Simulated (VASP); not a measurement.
Input:

```
HfN
1.0
    3.20630     0.00000     0.00000
    0.00000     3.20630     0.00000
    0.00000     0.00000    33.18529
Hf N
8 8
Direct
  0.00000   0.50000   0.26088
  0.50000   0.00000   0.32920
  0.00000   0.50000   0.39752
  0.50000   0.00000   0.46584
  0.00000   0.50000   0.53416
  0.50000   0.00000   0.60248
  0.00000   0.50000   0.67080
  0.50000   0.00000   0.73912
  0.00000   0.50000   0.32920
  0.50000   0.00000   0.26088
  0.00000   0.50000   0.46584
  0.50000   0.00000   0.39752
  0.00000   0.50000   0.60248
  0.50000   0.00000   0.53416
  0.00000   0.50000   0.73912
  0.50000   0.00000   0.67080
```

Calculation: PBE GGA, VASP's PBE PAW potentials (set 64) (plane waves; VASP). Settings: PREC = Normal, EDIFF = 1E-5, 450 eV cut-off, 9×9×1 Γ-centred mesh, first-order Methfessel-Paxton smearing of 0.10 eV, potentials Hf_pv N.

Question: The ions are relaxed. What does this cell relax into?

Answer: 
```
HfN
1.0
    3.20630     0.00000     0.00000
    0.00000     3.20630     0.00000
    0.00000     0.00000    33.18529
Hf N
8 8
Direct
  0.00000   0.50000   0.26434
  0.50000   0.00000   0.32932
  0.00000   0.50000   0.39678
  0.50000   0.00000   0.46678
  0.00000   0.50000   0.53322
  0.50000   0.00000   0.60322
  0.00000   0.50000   0.67068
  0.50000   0.00000   0.73566
  0.00000   0.50000   0.32890
  0.50000   0.00000   0.25825
  0.00000   0.50000   0.46463
  0.50000   0.00000   0.39831
  0.00000   0.50000   0.60169
  0.50000   0.00000   0.53537
  0.00000   0.50000   0.74175
  0.50000   0.00000   0.67110
```

Question: How much energy does the relaxation gain?

Answer: The energy (σ→0) changes by -22.4 meV/atom, in 10 ionic steps.

The cell is a thin slab with vacuum, built from HfN (rock salt): (100) face.
